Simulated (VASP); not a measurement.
The input files of a VASP run:

**INCAR**
```
SYSTEM = CaO
PREC = Accurate
ENCUT = 520
EDIFF = 1E-6
NELM = 100
ALGO = Normal
LREAL = .FALSE.
LASPH = .TRUE.
ISMEAR = 0
SIGMA = 0.05
GGA = PE
LWAVE = .FALSE.
LCHARG = .FALSE.
ISIF = 2
```

KPOINTS:
```
Automatic mesh
0
Gamma
7 7 7
0 0 0
```

**POSCAR**
```
CaO
1
    0.0000000000     2.4050000000     2.4050000000
    2.4050000000     0.0000000000     2.4050000000
    2.4050000000     2.4050000000     0.0000000000
Ca O
1 1
Cartesian
  0.0000000000   0.0000000000   0.0000000000
  0.5000000000   0.5000000000   0.5000000000
```

POTCAR, in this order: Ca_sv O (PBE.64 set). Program: vasp_std.

### Question
Does this input run properly? What does VASP do?

### Answer
There is a fault: fractional coordinates stand under the word Cartesian. The run ends without an error. Against the sound run, the energy per atom (σ→0) rises by 39.346 eV/atom; the pressure increases by 531.54 GPa; the band gap falls by 3.62 eV.

standard output:
```
 POSCAR found type information on POSCAR CaO
 POSCAR found :  2 types and       2 ions
 Reading from existing POTCAR
 Reading from existing POTCAR
 LDA part: xc-table for (Slater+PW92), standard interpolation

 -----------------------------------------------------------------------------
|                                                                             |
|           W    W    AA    RRRRR   N    N  II  N    N   GGGG   !!!           |
|           W    W   A  A   R    R  NN   N  II  NN   N  G    G  !!!           |
|           W    W  A    A  R    R  N N  N  II  N N  N  G       !!!           |
|           W WW W  AAAAAA  RRRRR   N  N N  II  N  N N  G  GGG   !            |
|           WW  WW  A    A  R   R   N   NN  II  N   NN  G    G                |
|           W    W  A    A  R    R  N    N  II  N    N   GGGG   !!!           |
|                                                                             |
|     The distance between some ions is very small. Please check the          |
|     nearest-neighbor list in the OUTCAR file.                               |
|     I HOPE YOU KNOW WHAT YOU ARE DOING!                                     |
|                                                                             |
 -----------------------------------------------------------------------------

 POSCAR, INCAR and KPOINTS ok, starting setup
 WAVECAR not read
 entering main loop
       N       E                     dE             d eps       ncg     rms          rms(c)
DAV:   1     0.222061022003E+03    0.22206E+03   -0.96058E+03  1056   0.140E+03
DAV:   2     0.718427923786E+02   -0.15022E+03   -0.14258E+03  1160   0.395E+02
DAV:   3     0.627635217134E+02   -0.90793E+01   -0.90189E+01  1360   0.983E+01
DAV:   4     0.624700891208E+02   -0.29343E+00   -0.29331E+00  1352   0.158E+01
DAV:   5     0.624622301650E+02   -0.78590E-02   -0.78588E-02  1468   0.202E+00    0.166E+01
DAV:   6     0.667706642177E+02    0.43084E+01   -0.12463E+01  1244   0.414E+01    0.686E+00
DAV:   7     0.663749483999E+02   -0.39572E+00   -0.22669E+00  1632   0.137E+01    0.515E+00
DAV:   8     0.661209136243E+02   -0.25403E+00   -0.25268E-01  1688   0.455E+00    0.402E+00
DAV:   9     0.658856288814E+02   -0.23528E+00   -0.75788E-01  1728   0.957E+00    0.424E-01
DAV:  10     0.658895960168E+02    0.39671E-02   -0.51180E-02  1716   0.228E+00    0.145E-01
DAV:  11     0.658897002953E+02    0.10428E-03   -0.29028E-03  1244   0.519E-01    0.613E-02
DAV:  12     0.658897053594E+02    0.50640E-05   -0.27913E-04  1260   0.215E-01    0.229E-02
DAV:  13     0.658897078398E+02    0.24805E-05   -0.33485E-05  1648   0.776E-02    0.628E-03
DAV:  14     0.658897071363E+02   -0.70355E-06   -0.44049E-06  1204   0.289E-02
   1 F= 0.65889707E+02 E0= 0.65889956E+02  d E =-.498141E-03
```

OUTCAR:
```
------------------------ aborting loop because EDIFF is reached ----------------------------------------
  FORCE on cell =-STRESS in cart. coord.  units (eV):
  Direction    XX          YY          ZZ          XY          YZ          ZX
  --------------------------------------------------------------------------------------
  Total       92.6449499     92.6449499     92.6449499     90.9984665     90.9984665     90.9984665
  in kB     5335.2785151   5335.2785151   5335.2785151   5240.4600934   5240.4600934   5240.4600934
  external PRESSURE =    5335.2785151 kB  Pullay stress =       0.0000000 kB
  volume of cell :       27.82
      direct lattice vectors                 reciprocal lattice vectors
     0.000000000  2.405000000  2.405000000    -0.207900208  0.207900208  0.207900208
     2.405000000  0.000000000  2.405000000     0.207900208 -0.207900208  0.207900208
     2.405000000  2.405000000  0.000000000     0.207900208  0.207900208 -0.207900208
  FREE ENERGIE OF THE ION-ELECTRON SYSTEM (eV)
  ---------------------------------------------------
  free  energy   TOTEN  =        65.8897071363 eV

  energy  without entropy=       65.8902052777  energy(sigma->0) =       65.88995621
```
(Selected blocks of OUTCAR.)

To mend it, correct POSCAR.
**POSCAR**
```
CaO
1
    0.0000000000     2.4050000000     2.4050000000
    2.4050000000     0.0000000000     2.4050000000
    2.4050000000     2.4050000000     0.0000000000
Ca O
1 1
Direct
  0.0000000000   0.0000000000   0.0000000000
  0.5000000000   0.5000000000   0.5000000000
```
The mended run (PBE GGA, plane waves, VASP's PBE PAW potentials (set 64)) converges, and its OSZICAR ends with
```
   1 F= -.12802037E+02 E0= -.12802037E+02  d E =-.352776E-18
```

The compound is CaO in the rock salt structure. The cell was not relaxed at this level, atoms are displaced from their ideal sites.
